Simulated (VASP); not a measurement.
# CeO2 (R-3m) in VASP: a series of runs

The runs below take CeO2 through single point, with PBEsol.

Program: VASP 6.6.1. These are calculated values, not measurements. Logs are shortened: lines on timing, memory, paths and dates and some standing lists are left out, and cuts for length are marked.

## 1. The cell of the first run

Symmetry: R-3m, No. 166, trigonal system. The conventional cell has a = 3.896 Å, b = 3.896 Å, c = 9.141 Å, α = 90.00°, β = 90.00°, γ = 120.00°. Within 3.0 Å of O (site symmetry 3m) lie 4 Ce at 2.29 to 2.37 Å and 6 O at 2.71 to 2.72 Å. Ce (site symmetry -3m) has 8 O at 2.29 to 2.37 Å within 3.0 Å.

## 2. Single point, PBEsol

INCAR

```
SYSTEM = CeO2
PREC = Accurate
ENCUT = 520
EDIFF = 1E-7
ISMEAR = 0
SIGMA = 0.01
LREAL = .FALSE.
LASPH = .TRUE.
NELM = 60
ALGO = Normal
ISIF = 2
LWAVE = .FALSE.
LCHARG = .FALSE.
GGA = PS
NBANDS = 46
```

KPOINTS

```
Automatic mesh
0
G
  8 8 4
  0 0 0
```

POSCAR

```
CeO2
1.0
    3.8960000000      0.0000000000      0.0000000000
   -1.9480000000      3.3740349731      0.0000000000
    0.0000000000      0.0000000000      9.1409551674
O Ce
6 3
Direct
    0.0000000000      0.0000000000      0.0007682299
    0.6666666667      0.3333333333      0.1658984367
    0.3333333333      0.6666666667      0.3341015633
    0.0000000000      0.0000000000      0.4992317701
    0.6666666667      0.3333333333      0.6674348966
    0.3333333333      0.6666666667      0.8325651034
    0.3333333333      0.6666666667      0.0833333333
    0.6666666667      0.3333333333      0.4166666667
    0.0000000000      0.0000000000      0.7500000000
```

Potentials or basis: VASP PAW PBE potentials, release 64 (O, Ce).

Launch:

```sh
$ cat potpaw_PBE.64/O/POTCAR potpaw_PBE.64/Ce/POTCAR > POTCAR
$ mpirun -np 1 vasp_std > vasp.out
```

OUTCAR:

```text
SYSTEM = CeO2
   PREC = Accurate
   ENCUT = 520
   EDIFF = 1E-7
   ISMEAR = 0
   LREAL = .FALSE.
   LASPH = .TRUE.
   NELM = 60
   ISIF = 2
   GGA = PS

 ion  position               nearest neighbor table
   1  0.000  0.000  0.001-   9 2.29   7 2.37   7 2.37   7 2.37
   2  0.667  0.333  0.166-   8 2.29   7 2.37   7 2.37   7 2.37
   3  0.333  0.667  0.334-   7 2.29   8 2.37   8 2.37   8 2.37
   4  0.000  0.000  0.499-   9 2.29   8 2.37   8 2.37   8 2.37
   5  0.667  0.333  0.667-   8 2.29   9 2.37   9 2.37   9 2.37
   6  0.333  0.667  0.833-   7 2.29   9 2.37   9 2.37   9 2.37
   7  0.333  0.667  0.083-   6 2.29   3 2.29   2 2.37   2 2.37   1 2.37   1 2.37   1 2.37   2 2.37

   8  0.667  0.333  0.417-   5 2.29   2 2.29   3 2.37   3 2.37   4 2.37   4 2.37   4 2.37   3 2.37

   9  0.000  0.000  0.750-   1 2.29   4 2.29   5 2.37   6 2.37   6 2.37   5 2.37   5 2.37   6 2.37

  LATTYP: Found a hexagonal cell.
 ALAT       =     3.8960000000
 C/A-ratio  =     2.3462410594

  Lattice vectors:

 A1 = (   3.8960000000,   0.0000000000,   0.0000000000)
 A2 = (  -1.9480000000,   3.3740349731,   0.0000000000)
 A3 = (   0.0000000000,   0.0000000000,   9.1409551674)

Analysis of symmetry for initial positions (statically):
=====================================================================
 Subroutine PRICEL returns following result:

  LATTYP: Found a trigonal (rhomboedric) cell.
 ALAT       =     3.7873108225
 COS(alpha) =     0.4708899593

  Lattice vectors:

 A1 = (   1.9479999996,   1.1246783246,  -3.0469850564)
 A2 = (   0.0000000002,  -2.2493566488,  -3.0469850555)
 A3 = (  -1.9479999998,   1.1246783243,  -3.0469850555)

   3 primitive cells build up your supercell.

 Routine SETGRP: Setting up the symmetry group for a
 hexagonal supercell.

 Subroutine GETGRP returns: Found 12 space group operations
 (whereof  6 operations were pure point group operations)
 out of a pool of 24 trial point group operations.

The static configuration has the point symmetry C_3v.
 The point group associated with its full space group is D_3d.

Analysis of symmetry for dynamics (positions and initial velocities):
=====================================================================
 Subroutine PRICEL returns following result:

  LATTYP: Found a trigonal (rhomboedric) cell.
 ALAT       =     3.7873108225
 COS(alpha) =     0.4708899593

  Lattice vectors:

 A1 = (   1.9479999996,   1.1246783246,  -3.0469850564)
 A2 = (   0.0000000002,  -2.2493566488,  -3.0469850555)
 A3 = (  -1.9479999998,   1.1246783243,  -3.0469850555)

   3 primitive cells build up your supercell.

 Routine SETGRP: Setting up the symmetry group for a
 hexagonal supercell.

 Subroutine GETGRP returns: Found 12 space group operations
 (whereof  6 operations were pure point group operations)
 out of a pool of 24 trial point group operations.

The dynamic configuration has the point symmetry C_3v.
 The point group associated with its full space group is D_3d.

 Subroutine INISYM returns: Found 12 space group operations
 (whereof  6 operations are pure point group operations),
 and found     3 'primitive' translations

----------------------------------------------------------------------------------------

                                     Primitive cell

  volume of cell :      40.0534

  direct lattice vectors                    reciprocal lattice vectors
     1.948000000  1.124678325 -3.046985056     0.256673511  0.148190521 -0.109397758
     0.000000000 -2.249356649 -3.046985055     0.000000000 -0.296381042 -0.109397758
    -1.948000000  1.124678324 -3.046985055    -0.256673511  0.148190521 -0.109397758

  length of vectors
     3.787310823  3.787310822  3.787310822     0.315926560  0.315926560  0.315926560

  position of ions in fractional coordinates (direct lattice)
     0.999231770  0.999231770  0.999231770
     0.500768230  0.500768230  0.500768230
     0.250000000  0.250000000  0.250000000

  ion indices of the primitive-cell ions
   primitive index   ion index
                 1           1
                 2           4
                 3           9

----------------------------------------------------------------------------------------

 KPOINTS: Automatic mesh

Automatic generation of k-mesh.
 Grid dimensions read from file:
 generate k-points for:    8    8    4

 Generating k-lattice:

  Cartesian coordinates                     Fractional coordinates (reciprocal lattice)
     0.032084189  0.018523815  0.000000000     0.125000000 -0.000000000  0.000000000
     0.000000000  0.037047630  0.000000000     0.000000000  0.125000000  0.000000000
     0.000000000  0.000000000  0.027349439     0.000000000  0.000000000  0.250000000

  Length of vectors
     0.037047630  0.037047630  0.027349439

  Shift w.r.t. Gamma in fractional coordinates (k-lattice)
     0.000000000  0.000000000  0.000000000

 Subroutine IBZKPT returns following result:
 ===========================================

 Found     35 irreducible k-points:

 Following reciprocal coordinates:
            Coordinates               Weight
  0.000000  0.000000  0.000000      1.000000
  0.125000 -0.000000  0.000000      6.000000
  0.250000 -0.000000  0.000000      6.000000
  0.375000  0.000000  0.000000      6.000000
  0.500000 -0.000000  0.000000      3.000000
  0.125000  0.125000  0.000000      6.000000
[... 16 lines left out ...]
 -0.125000  0.500000  0.250000     12.000000
  0.250000  0.250000  0.250000     12.000000
 [... further k-points ...]
   k-points           NKPTS =     35   k-points in BZ     NKDIM =     35   number of bands    NBANDS=     46
   number of dos      NEDOS =    301   number of ions     NIONS =      9
   total plane-waves  NPLWV =  63000
   dimension x,y,z NGX =    30 NGY =   30 NGZ =   70
   dimension x,y,z NGXF=    60 NGYF=   60 NGZF=  140
   ions per type =               6   3
   NGX,Y,Z   is equivalent  to a cutoff of  12.80, 12.80, 12.73 a.u.
   NGXF,Y,Z  is equivalent  to a cutoff of  25.60, 25.60, 25.46 a.u.
 SYSTEM =  CeO2
   PREC   = accura    normal or accurate (medium, high low for compatibility)
   ISTART =      0    job   : 0-new  1-cont  2-samecut
   ICHARG =      2    charge: 1-file 2-atom 10-const
   ISPIN  =      1    spin polarized calculation?
   LNONCOLLINEAR =      F non collinear calculations
   LSORBIT =      F    spin-orbit coupling
   LASPH  =      T    aspherical Exc in radial PAW
   ENCUT  =  520.0 eV  38.22 Ry    6.18 a.u.   7.24  7.24 17.00*2*pi/ulx,y,z
   NELM   =     60;   NELMIN=  2; NELMDL= -5     # of ELM steps
   EDIFF  = 0.1E-06   stopping-criterion for ELM
   LREAL  =      F    real-space projection
   EDIFFG = 0.1E-05   stopping-criterion for IOM
   NSW    =      0    number of steps for IOM
   IBRION =     -1    ionic relax: 0-MD 1-quasi-New 2-CG
   NFREE  =      0    steps in history (QN), initial steepest desc. (CG)
   ISIF   =      2    stress and relaxation
   ISYM   =      2    0-nonsym 1-usesym 2-fastsym
   POTIM  = 0.5000    time-step for ionic-motion
   TEBEG  =    0.0;   TEEND  =   0.0 temperature during run
   PSTRESS=    0.0 pullay stress
   NELECT =      72.0000    total number of electrons
   NUPDOWN=      -1.0000    fix difference up-down
   EMIN   =  10.00;   EMAX   =-10.00  energy-range for DOS
   EFERMI =   0.00;   METHOD = LEGACY
   ISMEAR =     0;   SIGMA  =   0.01  broadening in eV -4-tet -1-fermi 0-gaus
   EFERMI_NEDOS =   21; number of points for ismear=-14 and -15
   IALGO  =     38    algorithm
   IMIX   =      4    mixing-type and parameters
     AMIX     =   0.40;   BMIX     =  1.00
     AMIX_MAG =   1.60;   BMIX_MAG =  1.00
  volume/ion in A,a.u.               =      13.35        90.10
  Fermi-wavevector in a.u.,A,eV,Ry     =   1.380169  2.608141 25.917285  1.904867
  Thomas-Fermi vector in A             =   2.505071
   LORBIT       =      0    0 simple, 1 ext, 2 COOP (PROOUT), +10 PAW based schemes
   GGA     = PS    functional components
   LHFCALC =     F    Hartree Fock is set to
   AEXX    =    0.0000 exact exchange contribution
   IVDW    =     0    specifies the selected vdW correction
   LEPSILON=     F    determine dielectric tensor
   LRPA    =     F    only Hartree local field effects (RPA)
 non-spin polarized calculation
 Gauss-broadening in eV      SIGMA  =   0.01
  energy-cutoff  :      520.00
  volume of cell :      120.16
 maximum number of plane-waves:      3255
 NGX is ok and might be reduce to    30
   NGX = 15   NGY = 15   NGZ = 33

 number of electron      71.9999978 magnetization

 Free energy of the ion-electron system (eV)
  ---------------------------------------------------
  ext. energy  EPLUGINS =         0.00000000
  ---------------------------------------------------
  free energy    TOTEN  =       -82.56325581 eV

  energy without entropy =      -82.56325581  energy(sigma->0) =      -82.56325581

 E-fermi :   5.1681     XC(G=0): -11.5336

 val. band max:        5.0982936358   @ k =   0.2500  -0.0000   0.0000
 cond. band min:       7.0134009523   @ k =   0.5000  -0.0000   0.5000
 fundamental gap:      1.9151073164
 Fermi energy:         5.1681106753

 k-point     1 :       0.0000    0.0000    0.0000
  band No.  band energies     occupation
      1     -27.3385      2.00000
      2     -27.1624      2.00000
      3     -27.1624      2.00000
      4     -13.0080      2.00000
      5     -13.0080      2.00000
      6     -11.1430      2.00000
[... 38 lines left out ...]
     45       7.3545      0.00000
     46       7.3545      0.00000

 k-point     2 :       0.1250   -0.0000    0.0000
  band No.  band energies     occupation
      1     -27.3144      2.00000
      2     -27.1498      2.00000
      3     -27.1486      2.00000
      4     -13.0345      2.00000
      5     -12.9916      2.00000
      6     -11.5955      2.00000
[... 38 lines left out ...]
     45       7.3457      0.00000
     46       7.4058      0.00000

 k-point     3 :       0.2500   -0.0000    0.0000
  band No.  band energies     occupation
      1     -27.2522      2.00000
      2     -27.1235      2.00000
      3     -27.1144      2.00000
      4     -13.2234      2.00000
      5     -12.9446      2.00000
      6     -12.2974      2.00000
[... 1018 lines left out ...]
     45       7.2921      0.00000
     46       7.3490      0.00000

 k-point    24 :       0.2500    0.2500    0.2500
  band No.  band energies     occupation
      1     -27.1395      2.00000
      2     -27.1045      2.00000
      3     -27.0693      2.00000
      4     -13.1911      2.00000
      5     -13.0575      2.00000
      6     -12.8740      2.00000
[... 38 lines left out ...]
     45       7.3232      0.00000
     46       7.3536      0.00000

 [... further k-points ...]
[... 5 lines left out ...]
  --------------------------------------------------------------------------------------
  -------------------------------------------------------------------------------------
  Total       -3.5145706     -3.5145706      0.0079115      0.0000000      0.0000000     -0.0000000
  in kB      -46.8622083    -46.8622083      0.1054900      0.0000000      0.0000000     -0.0000000
  external PRESSURE =     -31.2063089 kB  Pullay stress =       0.0000000 kB

 VOLUME and BASIS-vectors are now :
 -----------------------------------------------------------------------------
  energy-cutoff  :      520.00
  volume of cell :      120.16
      direct lattice vectors                 reciprocal lattice vectors
     3.896000000  0.000000000  0.000000000     0.256673511  0.148190521  0.000000000
    -1.948000000  3.374034973  0.000000000     0.000000000  0.296381042  0.000000000
     0.000000000  0.000000000  9.140955167     0.000000000  0.000000000  0.109397758

 POSITION                                       TOTAL-FORCE (eV/Angst)
 -----------------------------------------------------------------------------------
      0.00000      0.00000      0.00702         0.000000     -0.000000      0.004460
      1.94800      1.12468      1.51647        -0.000000      0.000000     -0.004460
     -0.00000      2.24936      3.05401         0.000000     -0.000000      0.004460
      0.00000      0.00000      4.56346        -0.000000      0.000000     -0.004460
      1.94800      1.12468      6.10099         0.000000     -0.000000      0.004460
     -0.00000      2.24936      7.61044        -0.000000      0.000000     -0.004460
     -0.00000      2.24936      0.76175         0.000000     -0.000000      0.000000
      1.94800      1.12468      3.80873         0.000000      0.000000      0.000000
      0.00000      0.00000      6.85572        -0.000000      0.000000      0.000000
 -----------------------------------------------------------------------------------
    total drift:                               -0.000000      0.000000      0.000000

  FREE ENERGIE OF THE ION-ELECTRON SYSTEM (eV)
  ---------------------------------------------------
  free  energy   TOTEN  =       -82.5632558063 eV

  energy  without entropy=      -82.5632558063  energy(sigma->0) =      -82.56325581
```

Wall time 6.5 min (1 thread of Intel Xeon 6975P-C (Granite Rapids), shared host); peak memory 0.32 GiB.

Results:

```yaml
Free_energy: -82.5633 eV
Pressure: -3.1 GPa
Largest_force: 0.004 eV/Å
Band_gap_on_the_k_mesh: 1.92 eV
```

Forces in eV/Å, atoms in the order of the input:
```
O    0.000  0.000  0.004
O    0.000  0.000 -0.004
O    0.000  0.000  0.004
O    0.000  0.000 -0.004
O    0.000  0.000  0.004
O    0.000  0.000 -0.004
Ce   0.000  0.000  0.000
Ce   0.000  0.000  0.000
Ce   0.000  0.000  0.000
```

Caveat: the PAW data sets were made with another functional, which shifts forces and pressure a little; spin-orbit coupling is left out, which moves the levels of the heavy elements; without U or exact exchange the f levels are misplaced, which can shift volumes. A k mesh can miss the band edges.

## 3. Single point, PBEsol

This run uses another cell than the first one, of 13.72 Å³/atom.

INCAR

```
ALGO = Normal
EDIFF = 1E-6
ENCUT = 520
GGA = PS
ISIF = 2
ISMEAR = 0
LASPH = T
LCHARG = F
LREAL = F
LWAVE = F
NBANDS = 46
NELM = 60
PREC = Accurate
SIGMA = 0.01
```

KPOINTS

```
k-points
0
Gamma
  8 8 4
```

POSCAR

```
CeO2
1.0
    3.8960000000      0.0000000000      0.0000000000
   -1.9480000000      3.3740349731      0.0000000000
    0.0000000000      0.0000000000      9.3966471693
O Ce
6 3
Direct
    0.0000000000      0.0000000000      0.0000000000
    0.6666666667      0.3333333333      0.1666666667
    0.3333333333      0.6666666667      0.3333333333
    0.0000000000      0.0000000000      0.5000000000
    0.6666666667      0.3333333333      0.6666666667
    0.3333333333      0.6666666667      0.8333333333
    0.3333333333      0.6666666667      0.0833333333
    0.6666666667      0.3333333333      0.4166666667
    0.0000000000      0.0000000000      0.7500000000
```

Potentials or basis: VASP PAW PBE potentials, release 64 (O, Ce).

Launch:

```sh
$ cat potpaw_PBE.64/O/POTCAR potpaw_PBE.64/Ce/POTCAR > POTCAR
$ mpirun -np 1 vasp_std > vasp.out
```

Run time: 6 min. Hardware: 1 thread of Intel Xeon 6975P-C (Granite Rapids), shared host; peak memory 0.34 GiB.

The run converged. Its results:

| Item | Value |
| --- | --- |
| Free energy | -82.4928 eV |
| Pressure | -8.0 GPa |
| Largest force | 0.006 eV/Å |
| Band gap on the k mesh | 1.84 eV |

Forces on the atoms (eV/Å):
```
O    0.000  0.000  0.006
O    0.000  0.000 -0.006
O    0.000  0.000  0.006
O    0.000  0.000 -0.006
O    0.000  0.000  0.006
O    0.000  0.000 -0.006
Ce   0.000  0.000  0.000
Ce   0.000  0.000  0.000
Ce   0.000  0.000  0.000
```

Stress tensor (GPa, compression positive):
```
-8.43  0.00  0.00
 0.00 -8.43  0.00
 0.00  0.00 -7.03
```

Levels at points of the mesh, in eV from the valence-band top:
```tsv
k point	band 34	band 35	band 36	band 37	band 38	band 39
(0.00, 0.00, 0.00)	-0.57	-0.57	-0.57	2.05	2.05	2.05
(0.50, 0.00, 0.00)	-0.56	-0.33	-0.33	1.87	1.90	1.90
(0.00, 0.00, 0.50)	-0.67	-0.67	-0.67	1.85	2.02	2.02
(0.50, 0.00, 0.50)	-0.66	-0.39	-0.39	1.84	1.93	1.93
```

Caveat: the PAW data sets were made with another functional, which shifts forces and pressure a little; spin-orbit coupling is left out, which moves the levels of the heavy elements; without U or exact exchange the f levels are misplaced, which can shift volumes. A k mesh can miss the band edges.
